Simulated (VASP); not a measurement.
Here is the system:

```xyz
3
Lattice="1.5093 -2.6142 0.0000 1.5093 2.6142 0.0000 0.0000 0.0000 3.3083" Properties=species:S:1:pos:R:3 pbc="T T T"
Al     1.5093    -2.6142     0.0000
B      1.5093     0.8714     1.6542
B      1.5093    -0.8714     1.6542
```

The numbers are results of revPBE GGA, VASP's PBE PAW potentials (set 64) (plane waves; VASP), not measurements. Numerical set-up: 520 eV cut-off, Gaussian smearing of 0.050 eV, potentials Al B.

Task: Estimate the band gap (along the path) with the smallest direct gap where there is one.

Result: 
| Quantity | Value |
|---|---|
| band gap (along the path) | none (metal, semimetal or under 0.01 eV) |

Only differences to runs with the same potentials and settings are physical.

The compound is AlB2 in the AlB2 type structure. It was relaxed first. The electron count is odd and the run is not spin-polarised, which forces a metal.
